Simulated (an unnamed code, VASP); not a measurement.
# Cross-check of SnSe2 between VASP and the unnamed code

One calculation is typed for both programs; each brings its own data sets. How far apart do they land? The structure shown is the end of the unnamed-code relaxation below.

Method: plane waves, with VASP 6.6.1 beside it; r2SCAN with D3(BJ), in the unnamed code.

### 1. The structure

Symmetry: P-3m1, No. 164, trigonal system. The conventional cell has a = 3.760 Å, b = 3.760 Å, c = 6.312 Å, α = 90.00°, β = 90.00°, γ = 120.00°. Nearest to Se lie 3 Sn at 2.69 Å. Sn has 6 Se at 2.69 Å nearest. Farther neighbours and most contacts between anions are not listed.

### 2. The unnamed code: relaxation, r2SCAN with D3(BJ)

The unnamed code runs on its default PAW (the set named soft_2) files.

This run makes the geometry at which the two programs are then compared.

The input, input.yaml:

```yaml
crystal:
  lattice:
    - [3.76, 0.0, 0.0]
    - [-1.88, 3.2562555182, 0.0]
    - [0.0, 0.0, 6.14]
  atoms:
    - { symbol: Se, position: [0.3333333333, 0.6666666667, 0.0] }
    - { symbol: Sn, position: [0.0, 0.0, 0.2589576547] }
    - { symbol: Se, position: [0.6666666667, 0.3333333333, 0.5179153094] }
kpoints:
  mp_grid: { grid: [8, 8, 4] }
scf:
  occupations: { method: fixed }
  max_iter: 120
hamiltonian:
  xc: r2scan
  dispersion: d3bj
output: {}
relax:
  f_tol: 0.01
  max_steps: 40
  cell: { fix: [a, b, angles] }
```

Started as:

```console
$ dft run input.yaml --threads 4 --pin off --max-ram 10240MiB --backend cpu --events-out ev --progress --plain --runs-dir out
```

Numbers of over 12 decimals in the logs are rounded to 6 here.

Log:

```text
Warning: the engine holds no damping parameters fitted to this dispersion correction and functional, so the run takes those fitted to r2scan beside the three-body term, which d3bj leaves out (hamiltonian.dispersion, under Limitations)
Engine: dft, x86_64-unknown-linux-gnu
Pseudopotentials: kind: paw
Pseudopotential: Se, paw, valence charge 16, recommended cutoff 500 eV (meta_gga), Se.paw
Pseudopotential: Sn, paw, valence charge 14, recommended cutoff 500 eV (meta_gga), Sn.paw
Functional definition: r2SCAN
  parameter k0 = 0.174
  parameter k1 = 0.065
  parameter a1 = 4.9479
  exchange = r2scan_x(k0 = k0, k1 = k1, a1 = a1)
  correlation = r2scan_c
Crystal: 3 atoms, lattice volume = 75.175 Å³
Basis set: ecut = 500 eV, 1919 PW (Γ), exchange–correlation on 120×120×180 points (64 copies of the dense FFT grid, shifted against one another)
Bands: 28, of which v1, the nominal top of the filled ones, is band 23 counted from 1 (22 counted from 0)
Symmetry: 12 space group operations
Space group: P-3m1 (ITA 164), of the structure as read, at distance tolerance 4.2e-5 Å
k-points: 35 of 256
Non-local potential: Se, projectors of the file, l = 0: 2, l = 1: 2, l = 2: 3, l = 3: 1
Non-local potential: Sn, projectors of the file, l = 0: 2, l = 1: 2, l = 2: 2, l = 3: 2
PAW form: soft (Blöchl's): semilocal exchange-correlation on the pseudo side does not see the compensation charge
PAW frozen core: Se, regenerated for the run's functional (the file was generated under x = pbe(κ = 0.804, μ = 0.219515), c = pbe(β = 0.066725))
PAW frozen core: Sn, regenerated for the run's functional (the file was generated under x = pbe(κ = 0.804, μ = 0.219515), c = pbe(β = 0.066725))
PAW one-centre angular grid: Se, 590 points (default); XC on 160 Gauss nodes
PAW one-centre angular grid: Sn, 590 points (default); XC on 249 of its mesh's 2787 points in the sphere
Initial density: superposition of atomic densities (neutral atoms: chi_scale 0, normalization atom), corrected by the library's trained network
Initial wavefunctions: pseudopotential atomic-orbital guess
Functional: x = r2scan, c = r2scan; τ floored in thin density (d = 2e-4 eV/Å³)
SCF iter   1: F=—  HF=-16996.612818 eV  |F-HF|=—  |Δ(HF+E_count)|=         —  Δρ=6.69e-3  dr2=5.13e-2  dr2_τ=7.78e-3  ethr=1.77e-3  ⟨swp⟩=5.0  Hψ=3579  notcnv=0  defer=104
preconditioner: auto → Resta (q_TF=auto, 2.514 Å⁻¹)  ε∞=2.7  [insulator: Δε(μ)=1.010 eV  Ē_g=16.998 eV  n_scr=22 (ndim 8)  ℏωp=21.8 eV  f_vac=0.051  ε∞_Penn≈2.7]
SCF iter   2: F=—  HF=-16996.630565 eV  |F-HF|=—  |Δ(HF+E_count)|=   1.77e-2  Δρ=3.14e-3  dr2=5.39e-3  dr2_τ=2.06e-4  ethr=1.11e-4  ⟨swp⟩=3.0  Hψ=1995  notcnv=0  defer=104
SCF iter   3: F=—  HF=-16996.630957 eV  |F-HF|=—  |Δ(HF+E_count)|=   3.92e-4  Δρ=1.19e-3  dr2=7.52e-4  dr2_τ=1.43e-5  ethr=1.17e-5  ⟨swp⟩=2.8  Hψ=1545  notcnv=0  defer=70
automatic band count: iteration 3 solves 27 bands in place of 28: the levels show a gap, and the empty bands left out lie too high to hold charge; the band table lists the bands solved (type scf.n_extra_bands for more)
SCF iter   4: F=—  HF=-16996.631047 eV  |F-HF|=—  |Δ(HF+E_count)|=   8.95e-5  Δρ=2.28e-4  dr2=2.29e-5  dr2_τ=9.80e-7  ethr=1.63e-6  ⟨swp⟩=2.0  Hψ=1285  notcnv=0  defer=70
SCF iter   5: F=—  HF=-16996.631056 eV  |F-HF|=—  |Δ(HF+E_count)|=   9.21e-6  Δρ=7.04e-5  dr2=2.45e-6  dr2_τ=6.82e-8  ethr=4.99e-8  ⟨swp⟩=2.0  Hψ=1699  notcnv=0
SCF iter   6: F=-16996.631058 eV  HF=-16996.631058 eV  |F-HF|=1.45e-8  |Δ(HF+E_count)|=   1.71e-6  Δρ=8.30e-6  dr2=5.56e-8  dr2_τ=7.89e-10  ethr=2.17e-10  ⟨swp⟩=3.6  Hψ=3925  notcnv=0
SCF 1 converged in 6 iterations: F = -16996.631058 eV  dr2 = 5.56e-8
  greatest PAW one-centre occupation: 1.000 electrons in one spin orbital (limit 2), on the Se atom at site 2 (counted from 0), in its partial waves of l = 2
relax step   1: F+E_penalty+E_count = -16996.63105760 eV  Δ(F+E_penalty+E_count) = +0.000e0 eV  max|allowed force component| = 9.506e-3 eV/Å  Δτ_max = 0.0000 Å  P = +2.195 GPa  Ω = 75.175 Å³  fix = [a, b, alpha, beta, gamma]  reactions: a +2.823, b +2.823 GPa  (6 SCF iters, dr2 threshold 1.00e-7 eV, accepted)
[...]
relax step   2: F+E_penalty+E_count = -16996.63654910 eV  Δ(F+E_penalty+E_count) = -5.492e-3 eV  max|allowed force component| = 7.786e-2 eV/Å  Δτ_max = 0.0426 Å  P = +1.911 GPa  Ω = 77.106 Å³  energy of the carried Pulay correction = -8.266e-5 eV  fix = [a, b, alpha, beta, gamma]  reactions: a +2.601, b +2.601 GPa  (6 SCF iters, dr2 threshold 3.00e-7 eV, accepted)
[...]
relax step   3: F+E_penalty+E_count = -16996.63646685 eV  Δ(F+E_penalty+E_count) = +8.225e-5 eV  max|allowed force component| = 8.190e-2 eV/Å  Δτ_max = 0.0074 Å  P = +1.266 GPa  Ω = 77.467 Å³  energy of the carried Pulay correction = -9.791e-5 eV  fix = [a, b, alpha, beta, gamma]  (5 SCF iters, dr2 threshold 3.00e-7 eV, rejected (line search))
[...]
relax step   4: F+E_penalty+E_count = -16996.63711775 eV  Δ(F+E_penalty+E_count) = -5.686e-4 eV  max|allowed force component| = 2.247e-4 eV/Å  Δτ_max = 0.0035 Å  P = +1.594 GPa  Ω = 77.285 Å³  energy of the carried Pulay correction = -9.022e-5 eV  fix = [a, b, alpha, beta, gamma]  reactions: a +2.391, b +2.391 GPa  (8 SCF iters, accepted)
[...]
relax step   5: F+E_penalty+E_count = -16996.63722357 eV  Δ(F+E_penalty+E_count) = -1.058e-4 eV  max|allowed force component| = 2.557e-4 eV/Å  Δτ_max = 0.0000 Å  P = +1.595 GPa  Ω = 77.285 Å³  fix = [a, b, alpha, beta, gamma]  reactions: a +2.392, b +2.392 GPa  stress off target by 2.37e-3 GPa on what of the cell is left free  SCF on the basis re-selected at this cell (its energy is not comparable with the rows above)  (5 SCF iters)
basis re-selected at this cell: Δ(F+E_penalty+E_count) = -1.058e-4 eV, ΔP = +0.002 GPa vs the last step (what re-selecting the basis moved, of the pressure what is left beyond the Pulay correction that the steps carried, after the strain that the cell walked since its last selection, with what the two solves' SCF thresholds leave and, on support functions, any second-order correction that the steps lacked; it is no measure of the basis error at this ecutwfc). The dense FFT grid was sized anew with the basis: this SCF ran on 30×30×48 points, the steps before it on 30×30×45, so part of this shift can come from that change (see relax.cell in the input reference). [rest of the remark cut]
SCF converged after 5 iterations
Free energy (F): -16996.637224 eV
Harris-Foulkes:  -16996.637224 eV  (|F-HF|=1.46e-11)
Internal energy: -16996.637224 eV  (E = F + TS)
E sigma→0 (E₀):  -16996.637224 eV
Fermi energy:    7.846349 eV
--- Per-component energies (eV) ---
  E_band       = -895.803265
  E_kinetic    = 425.872260
  E_local      = -6089.701737  (includes V_loc(G=0)·N_el)
  E_nonlocal   = -1222.019160
  E_hartree    = 3123.313471
  E_xc         = -570.194798
  E_vxc        = -314.558096  (∫ρ·V_xc dr)
  E_paw        = -8014.942291  (= ΣΔE_a)
  E_vpaw       = 41.281593  (= ΣTr[D̂ρ^β])
  E_aug_tail   = -0.000418  (compensation charges beyond the density's cutoff)
  E_vtau       = 16.695291  (kinetic-family band-sum trace: ∫τ·v_τ [+ j·A + Jᵃ·Aᵃ] dr)
  E_ewald      = -4645.662531
  E_disp       = -0.507798  (pairwise vdW)
  E_core_change = -2.794221  (= ΣΔE_core)
  E_smearing   = -0.000000  (= −TS)
  E_closure    = 0.000000  (closes the sum)
  Σ components = -16996.637224   (vs F -16996.637224, Δ=0.00e0)
--- Forces (eV/Å), atoms counted from 1 ---
  atom   1  Se    -0.00000000     0.00000000     0.00025571
  atom   2  Sn    -0.00000000     0.00000000     0.00000000
  atom   3  Se    -0.00000000    -0.00000000    -0.00025571
  max |Σ_I F_I| component: 6.94e-18 eV/Å
--- Stress (GPa, compression-positive) ---
        2.392002       0.000000       0.000000
       -0.000000       2.392002      -0.000000
        0.000000      -0.000000       0.002367
  P = ⅓ Tr σ = 1.5955 GPa (15.955 kbar)
--- Relaxed structure (4 steps of the walk, 3 accepted, 1 SCFs on fresh bases) ---
  F+E_penalty+E_count = -16996.63722357 eV   max|allowed force component| = 2.557e-4 eV/Å   (the final SCF, on the basis selected at the relaxed cell)
  cell:  # Å, volume = 77.2849 Å³
    - [3.760000, 0, 0]
    - [-1.880000, 3.256256, 0]
    - [0, 0, 6.312309]
  atoms:
    - { symbol: Se, position: [0.333333, 0.666667, 0.00636312] }
    - { symbol: Sn, position: [0.0, 0.0, 0.2589576547] }
    - { symbol: Se, position: [0.666667, 0.333333, 0.511552] }
```

Wall time 4 s (4 threads of AMD EPYC 9R45 (Zen 5), shared host); peak memory 0.7 GiB.

Reading the cycles: dr2 is the Hartree energy of the density residual (eV), the measure of convergence; HF is the Harris–Foulkes estimate of the energy, which meets the free energy F at convergence.

### 3. VASP: single point, r2SCAN with D3(BJ)

The same cell, functional and mesh now go to VASP, with its own data sets.

Lines of VASP's logs that name or quote its potential files are left out.

The input, INCAR:

```
SYSTEM = SnSe2
PREC = Accurate
ENCUT = 550
EDIFF = 1E-06
NELM = 120
ISMEAR = 0
SIGMA = 0.01
LREAL = .FALSE.
ALGO = Normal
METAGGA = R2SCAN
IVDW = 12
VDW_S6 = 1
VDW_S8 = 0.78981345
VDW_A1 = 0.49484001
VDW_A2 = 5.73083694
LASPH = .TRUE.
NBANDS = 19
LORBIT = 11
LWAVE = .FALSE.
LCHARG = .FALSE.
ISIF = 2
GGA_COMPAT = .FALSE.
EFERMI = MIDGAP
LMIXTAU = .TRUE.
KPAR = 2
```

The input, POSCAR:

```
SnSe2
1.0
    3.7600000000      0.0000000000      0.0000000000
   -1.8800000000      3.2562555182      0.0000000000
    0.0000000000      0.0000000000      6.3123092471
Se Sn
2 1
Direct
    0.3333333333      0.6666666667      0.0063631184
    0.6666666667      0.3333333333      0.5115521910
    0.0000000000      0.0000000000      0.2589576547
```

The input, KPOINTS:

```
Automatic mesh
0
Gamma
8 8 4
0 0 0
```

PAW data sets: Se and Sn_d (PBE family, release 64).

Started as:

```console
$ mpirun -np 2 vasp_std
```

Log:

```text
[banner, memory and clock lines left out]
running    2 mpi-ranks, on    1 nodes
 distrk:  each k-point on    1 cores,    2 groups
 distr:  one band on    1 cores,    1 groups

 POSCAR found type information on POSCAR SeSn
 POSCAR found :  2 types and       3 ions
|                                                                             |
|               ----> ADVICE to this user running VASP <----                  |
|                                                                             |
|     You enforced a specific xc type in the INCAR file but a different       |
|     [... a line on the potential file left out ...]
|     I HOPE YOU KNOW WHAT YOU ARE DOING!                                     |
|                                                                             |

 LDA part: xc-table for (None), standard interpolation
 POSCAR, INCAR and KPOINTS ok, starting setup
 FFT: planning ... GRIDC
 FFT: planning ... GRID_SOFT
 FFT: planning ... GRID
 WAVECAR not read
 entering main loop
       N       E                     dE             d eps       ncg     rms          rms(c)
DAV:   1     0.170881302808E+03    0.17088E+03   -0.13329E+04  1344   0.171E+03
DAV:   2    -0.335595037430E+02   -0.20444E+03   -0.19772E+03  1403   0.418E+02
DAV:   3    -0.581465167180E+02   -0.24587E+02   -0.24078E+02  1622   0.126E+02
DAV:   4    -0.589994791258E+02   -0.85296E+00   -0.85100E+00  1614   0.243E+01
DAV:   5    -0.590158689727E+02   -0.16390E-01   -0.16388E-01  1797   0.364E+00    0.601E+00
DAV:   6    -0.564566989429E+02    0.25592E+01   -0.15471E+00  1721   0.189E+01    0.403E+00
DAV:   7    -0.536582694538E+02    0.27984E+01   -0.76794E-01  1432   0.583E+00    0.137E+00
DAV:   8    -0.545156400735E+02   -0.85737E+00   -0.61270E-01  1375   0.588E+00    0.608E-01
DAV:   9    -0.545099082561E+02    0.57318E-02   -0.14890E-01  1399   0.293E+00    0.375E-01
DAV:  10    -0.545576621743E+02   -0.47754E-01   -0.19630E-02  1398   0.111E+00    0.261E-01
DAV:  11    -0.545901429767E+02   -0.32481E-01   -0.49733E-02  1360   0.185E+00    0.154E-01
DAV:  12    -0.545916503137E+02   -0.15073E-02   -0.48413E-03  1486   0.552E-01    0.122E-01
DAV:  13    -0.545927631019E+02   -0.11128E-02   -0.34318E-04  1408   0.180E-01    0.884E-02
DAV:  14    -0.545940787675E+02   -0.13157E-02   -0.15503E-03  1336   0.370E-01    0.274E-02
DAV:  15    -0.545942421225E+02   -0.16335E-03   -0.37056E-04  1369   0.180E-01    0.249E-02
DAV:  16    -0.545942234676E+02    0.18655E-04   -0.14790E-04  1468   0.109E-01    0.269E-02
DAV:  17    -0.545942366290E+02   -0.13161E-04   -0.74876E-06  1511   0.194E-02    0.241E-02
DAV:  18    -0.545942348675E+02    0.17616E-05   -0.28307E-06  1181   0.186E-02    0.296E-02
DAV:  19    -0.545942732554E+02   -0.38388E-04   -0.66251E-05  1336   0.781E-02    0.121E-02
DAV:  20    -0.545942718282E+02    0.14272E-05   -0.56680E-06  1530   0.169E-02    0.152E-02
DAV:  21    -0.545942707265E+02    0.11017E-05   -0.16028E-06   767   0.131E-02    0.397E-03
DAV:  22    -0.545942714812E+02   -0.75468E-06   -0.51644E-07   674   0.585E-03
   1 F= -.55101787E+02 E0= -.55101787E+02  d E =0.000000E+00
```

Parts of OUTCAR (step 3):

```text
ion  position               nearest neighbor table
   1  0.333  0.667  0.006-   3 2.69   3 2.69   3 2.69
   2  0.667  0.333  0.512-   3 2.69   3 2.69   3 2.69
   3  0.000  0.000  0.259-   1 2.69   2 2.69   1 2.69   2 2.69   1 2.69   2 2.69

  LATTYP: Found a hexagonal cell.
 ALAT       =     3.7600000000
 C/A-ratio  =     1.6788056508

 Subroutine GETGRP returns: Found 12 space group operations
 (whereof  6 operations were pure point group operations)

The static configuration has the point symmetry C_3v.
 The point group associated with its full space group is D_3d.

 Found     35 irreducible k-points:

   k-points           NKPTS =     35   k-points in BZ     NKDIM =     35   number of bands    NBANDS=     19

   dimension x,y,z NGX =    30 NGY =   30 NGZ =   48
   dimension x,y,z NGXF=    60 NGYF=   60 NGZF=   96

   ENCUT  =  550.0 eV  40.42 Ry    6.36 a.u.   7.19  7.19 12.07*2*pi/ulx,y,z

   NELECT =      26.0000    total number of electrons

 k-points in reciprocal lattice and weights: Automatic mesh
   0.00000000  0.00000000  0.00000000       0.004
   0.12500000  0.00000000  0.00000000       0.023
   0.25000000  0.00000000  0.00000000       0.023
   0.37500000  0.00000000  0.00000000       0.023
   0.50000000  0.00000000  0.00000000       0.012
   0.12500000  0.12500000  0.00000000       0.023
   0.25000000  0.12500000  0.00000000       0.047
   0.37500000  0.12500000  0.00000000       0.047
   0.25000000  0.25000000  0.00000000       0.023
[...]
0.25000000  0.25000000  0.50000000       0.023
   0.37500000  0.25000000  0.50000000       0.023

 average (electrostatic) potential at core
       1 -57.8333       2 -57.8333       3-108.3999

 E-fermi :   4.3651

 k-point     1 :       0.0000    0.0000    0.0000
  band No.  band energies     occupation
    ...
      9       3.3768      2.00000
     10       3.3768      2.00000
     11       3.5357      2.00000
     12       3.6747      2.00000
     13       3.6747      2.00000
     14       5.5357      0.00000
     15       7.6555      0.00000
     16       9.0793      0.00000
     17       9.0793      0.00000
     18      12.3228      0.00000
    ...

 k-point     2 :       0.1250    0.0000    0.0000
  band No.  band energies     occupation
    ...
      9       1.9357      2.00000
     10       2.8172      2.00000
     11       2.8351      2.00000
     12       3.6343      2.00000
     13       3.8677      2.00000
     14       6.4416      0.00000
     15       8.2345      0.00000
     16       8.9431      0.00000
     17       9.3739      0.00000
     18      12.1613      0.00000
    ...

 k-point     3 :       0.2500    0.0000    0.0000
  band No.  band energies     occupation
    ...
      9       0.2873      2.00000
     10       1.5133      2.00000
     11       2.0827      2.00000
     12       3.4766      2.00000
     13       3.8139      2.00000
     14       6.2191      0.00000
     15       8.3968      0.00000
     16       9.7582      0.00000
     17      10.0297      0.00000
     18      10.9395      0.00000
    ...

 Edisp (eV)   -0.50752

  Total       1.18587     1.18587     0.03177    -0.00000     0.00000     0.00000
  in kB      24.58402    24.58402     0.65858    -0.00000     0.00000     0.00000
  external pressure =       16.61 kB  Pullay stress =        0.00 kB

  energy-cutoff  :      550.00
  volume of cell :       77.28
      direct lattice vectors                 reciprocal lattice vectors
     3.760000000  0.000000000  0.000000000     0.265957447  0.153550604  0.000000000
    -1.880000000  3.256255518  0.000000000     0.000000000  0.307101207  0.000000000
     0.000000000  0.000000000  6.312309247     0.000000000  0.000000000  0.158420629

 POSITION                                       TOTAL-FORCE (eV/Angst)
 -----------------------------------------------------------------------------------
     -0.00000      2.17084      0.04017         0.000000      0.000000     -0.014523
      1.88000      1.08542      3.22908        -0.000000     -0.000000      0.014523
      0.00000      0.00000      1.63462         0.000000     -0.000000     -0.000000
 -----------------------------------------------------------------------------------
    total drift:                                0.000000      0.000000      0.000257

  FREE ENERGIE OF THE ION-ELECTRON SYSTEM (eV)
  ---------------------------------------------------
  free  energy   TOTEN  =       -55.1017870228 eV

  energy  without entropy=      -55.1017870228  energy(sigma->0) =      -55.10178702

 total charge
# of ion       s       p       d       tot
------------------------------------------
    1        1.481   2.370   0.030   3.881
    2        1.481   2.370   0.030   3.881
    3        1.016   1.074  10.117  12.208
--------------------------------------------------
tot          3.979   5.815  10.176  19.970

[... 3 further parts left out ...]
```

The run ends at a pressure of 1.66 GPa, with forces up to 0.015 eV/Å.

### 4. Side by side

Known differences besides the potentials themselves: VASP keeps PBE cores, the unnamed code makes them for the functional; fixed occupations in the unnamed code, narrow Gaussian smearing in VASP; the data sets hold 46 valence electrons in the unnamed code (on its default PAW (the set named soft_2) files) and 26 in VASP; the cutoff is 500 eV in the unnamed code and 550 eV in VASP; the unnamed code's pressure holds a Pulay correction, VASP's none. Total energies have different zeros and are not compared.

Compared:

| quantity | unnamed code | VASP | difference |
| --- | --- | --- | --- |
| pressure (GPa) | 1.60 | 1.66 | -0.07 |
| gap on the k mesh (eV) | 0.920 | 0.924 | -0.004 |

The largest component of a force difference here is 15 meV/Å. A gap on the mesh is an upper bound, since the band edges may lie between its points.

### 5. Summary of results

* difference in gap on the k mesh (single point, r2SCAN with D3(BJ)): -0.0037 eV
* r.m.s. force difference (single point, r2SCAN with D3(BJ)): 7.0 meV/Å

What this shows: The r.m.s. force difference is 7.0 meV/Å (single point, r2SCAN with D3(BJ)), within the 12 meV/Å picked in this series as the mark of a large difference. The data sets hold unlike numbers of valence electrons (46 in the unnamed code and 26 in VASP), so part of the differences may come from the potentials. How closely two codes agree says nothing of how well the functional describes the real material.

[Lines on the potential files, build, host, timing and source positions are cut from VASP's logs without a mark.]

[Logs are printed without paths, hosts, clocks, repeated set-up lines and the standing remarks that a program may print on its own settings, such as how far it seeks lower states.]

[Hosts, paths, dates, database ids (printed as entryN), source tags and the programs' standing remarks are cut or masked in the printed files.]

[VASP runs that did not converge can be left out without a line of their own.]
